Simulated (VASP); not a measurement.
```yaml
crystal:
  lattice:
    - [0.00000, 3.13213, 3.13213]
    - [3.13213, 0.00000, 3.13213]
    - [3.13213, 3.13213, 0.00000]
  atoms:
    - { symbol: Mg, position: [0.25000, 0.25000, 0.25000] }
    - { symbol: Mg, position: [0.75000, 0.75000, 0.75000] }
    - { symbol: Si, position: [0.00000, 0.00000, 0.00000] }
```

Method: r2SCAN meta-GGA, VASP's PBE PAW potentials (set 64) (plane waves; VASP 6.6.1). Settings: 520 eV cut-off, 6×6×6 Γ-centred mesh, Gaussian smearing of 0.050 eV, potentials Mg Si.

Question: Give the stress tensor in GPa (positive for a compressed cell).

Answer: 
```
1.90  0.00  0.00
0.00  1.90  0.00
0.00  0.00  1.90
```
The pressure is its mean diagonal, 1.90 GPa.

The compound is Mg2Si in the antifluorite structure. This cell is one point of a volume scan, at 0.97 of the reference volume.
